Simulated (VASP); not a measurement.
OSZICAR of a VASP run on SnO (litharge):

File OSZICAR:
```
       N       E                     dE             d eps       ncg     rms          rms(c)
DAV:   1     0.422794983412E+03    0.42279E+03   -0.23046E+04  2904   0.303E+03
DAV:   2     0.282806662532E+02   -0.39451E+03   -0.38814E+03  3064   0.633E+02
DAV:   3    -0.250279294849E+02   -0.53309E+02   -0.52620E+02  3504   0.199E+02
DAV:   4    -0.269491351410E+02   -0.19212E+01   -0.19179E+01  3192   0.414E+01
DAV:   5    -0.270009517795E+02   -0.51817E-01   -0.51804E-01  3768   0.690E+00    0.108E+01
DAV:   6    -0.239773453020E+02    0.30236E+01   -0.17747E+01  4832   0.494E+01    0.455E+00
DAV:   7    -0.239852206580E+02   -0.78754E-02   -0.16331E+00  3040   0.880E+00    0.245E+00
DAV:   8    -0.239719976423E+02    0.13223E-01   -0.42122E-01  4208   0.492E+00    0.907E-01
DAV:   9    -0.239534369078E+02    0.18561E-01   -0.12523E-01  4552   0.406E+00    0.214E-01
DAV:  10    -0.239546048922E+02   -0.11680E-02   -0.14897E-02  4456   0.133E+00    0.163E-01
DAV:  11    -0.239539761251E+02    0.62877E-03   -0.35344E-03  4488   0.669E-01    0.195E-02
DAV:  12    -0.239540289614E+02   -0.52836E-04   -0.53332E-04  3032   0.147E-01    0.328E-02
DAV:  13    -0.239540156172E+02    0.13344E-04   -0.52042E-05  4432   0.722E-02    0.480E-03
DAV:  14    -0.239540157952E+02   -0.17797E-06   -0.41663E-06  3056   0.131E-02
   1 F= -.20305608E+02 E0= -.20305364E+02  d E =-.203056E+02
```

Q: Which electronic solver shows in the log?

A: It is blocked Davidson (ALGO = Normal, or the opening steps of other solvers). The INCAR had ALGO = Normal.

Q: Can the final energy be trusted as converged?

A: The calculation finished and met its thresholds. It stopped with EDIFF = 1E-6, NELM = 100, NSW = 40 and EDIFFG = -0.02 after 1 ionic step (PBEsol GGA, plane waves, VASP's PBE PAW potentials (set 64)). Without a dispersion term in the relaxation, distances and binding between the weakly bound layers, chains or molecules are unreliable, and so is what depends on them.

The compound is SnO in the litharge structure. This run relaxes it under an external pressure of 10 GPa (PSTRESS = 100), so F and E0 in the last line include the pV term and lie above the energy of the last DAV step.
